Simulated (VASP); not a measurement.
Data:

```
CELL_PARAMETERS angstrom
      0.00000     2.23626     2.23626
      2.23626     0.00000     2.23626
      2.23626     2.23626     0.00000
ATOMIC_POSITIONS crystal
  Sc 0.00000 0.00000 0.00000
  N  0.50000 0.50000 0.50000
```

Calculation: PBEsol GGA, VASP's PBE PAW potentials (set 64) (plane waves; VASP). Numerical set-up: 520 eV cut-off, 16×16×16 Γ-centred mesh, tetrahedra with Blöchl corrections, potentials Sc_sv N.

Tabulate the total density of states (states/eV per cell) against energy (eV; zero at the valence-band maximum or, without a gap, the Fermi level).

(E (eV), DOS (states/eV)): (-9.98, 0.00); (-9.38, 0.00); (-8.90, 0.00); (-8.30, 0.00); (-7.70, 0.00); (-7.22, 0.00); (-6.62, 0.00); (-6.02, 0.00); (-5.54, 0.00); (-4.94, 0.16); (-4.34, 0.61); (-3.86, 1.24); (-3.26, 0.99); (-2.66, 3.52); (-2.18, 2.73); (-1.58, 1.40); (-0.98, 0.77); (-0.50, 0.19); (0.10, 0.02); (0.70, 0.14); (1.18, 0.24); (1.78, 0.40); (2.38, 0.62); (2.86, 0.83); (3.46, 1.12)
Within 2 eV below the Fermi level the largest weight inside VASP's projection spheres is N p, then Sc d.

The compound is ScN in the rock salt structure. It was relaxed first.
